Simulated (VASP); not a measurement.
Given:

```
CELL_PARAMETERS angstrom
      4.61320     0.00000     0.00000
      0.00000     4.61320     0.00000
      0.00000     0.00000    28.17339
ATOMIC_POSITIONS crystal
  Na 0.00000 0.50000 0.32632
  Na 0.50000 0.00000 0.44211
  Na 0.00000 0.50000 0.55789
  Na 0.50000 0.00000 0.67368
  I  0.00000 0.50000 0.44211
  I  0.50000 0.00000 0.32632
  I  0.00000 0.50000 0.67368
  I  0.50000 0.00000 0.55789
```

Calculation: PBE GGA, VASP's PBE PAW potentials (set 64) (plane waves; VASP). Run with PREC = Normal, EDIFF = 1E-5, 400 eV cut-off, 5×5×1 Γ-centred mesh, Gaussian smearing of 0.050 eV, potentials Na_pv I.

Question: The ions are relaxed. Give the cell that the relaxation ends in.

Answer: 
```
CELL_PARAMETERS angstrom
      4.61320     0.00000     0.00000
      0.00000     4.61320     0.00000
      0.00000     0.00000    28.17339
ATOMIC_POSITIONS crystal
  Na 0.00000 0.50000 0.33080
  Na 0.50000 0.00000 0.43912
  Na 0.00000 0.50000 0.56088
  Na 0.50000 0.00000 0.66920
  I  0.00000 0.50000 0.44366
  I  0.50000 0.00000 0.32290
  I  0.00000 0.50000 0.67710
  I  0.50000 0.00000 0.55634
```

Question: How much energy does the relaxation gain?

Answer: The energy (σ→0) changes by -4.3 meV/atom, in 11 ionic steps.

| step | E(σ→0) (eV) | max force (eV/Å) | pressure (GPa) | volume (Å³) |
|---|---|---|---|---|
| 1 | -21.2816 | 0.152 | -0.19 | 599.57 |
| 2 | -21.2856 | 0.142 | -0.20 | 599.57 |
| 3 | -21.2956 | 0.114 | -0.20 | 599.57 |
| 4 | -21.3062 | 0.059 | -0.20 | 599.57 |
| 5 | -21.3067 | 0.067 | -0.21 | 599.57 |
| 6 | -21.3089 | 0.055 | -0.20 | 599.57 |
| 7 | -21.3111 | 0.050 | -0.20 | 599.57 |
| 8 | -21.3139 | 0.045 | -0.24 | 599.57 |
| 9 | -21.3100 | 0.114 | -0.22 | 599.57 |
| 10 | -21.3143 | 0.043 | -0.23 | 599.57 |
| 11 | -21.3159 | 0.023 | -0.18 | 599.57 |

The cell is a thin slab with vacuum, built from NaI (rock salt): (100) face.
